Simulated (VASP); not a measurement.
CoO (relaxed from the rock salt structure, space group Fm-3m): computed properties

The numbers are results of PBEsol GGA, VASP's PBE PAW potentials (set 64) (plane waves; VASP 6.6.1), not measurements.

* **space group**: Fm-3m (225)
* **cell**: a = b = c = 4.1582 Å, α = β = γ = 90.00°
* **volume per atom**: 8.99 Å³/atom
* **band gap (over mesh and band path)**: none (metal, semimetal or under 0.01 eV)
* **cell moment**: 2.73 μB
* **density**: 6.92 g/cm³

```
CELL_PARAMETERS angstrom
      0.00000     2.07911     2.07911
      2.07911     0.00000     2.07911
      2.07911     2.07911     0.00000
ATOMIC_POSITIONS crystal
  Co 0.00000 0.00000 0.00000
  O  0.50000 0.50000 0.50000
```
Starting moments (μB, in the order of the record's atoms Co O): 2.4 0.3.

The moments were started parallel, and other spin orders were not tried in this run. Real CoO is an antiferromagnetic insulator, so the metallic ferromagnet found here is not its ground state; semilocal functionals such as PBEsol are known to miss or badly underestimate its gap.

The structure was generated: CoO was put into the rock salt type (Fm-3m), which need not be its known phase. It was relaxed first. Symmetry was kept, so distortions that lower it aren't found.
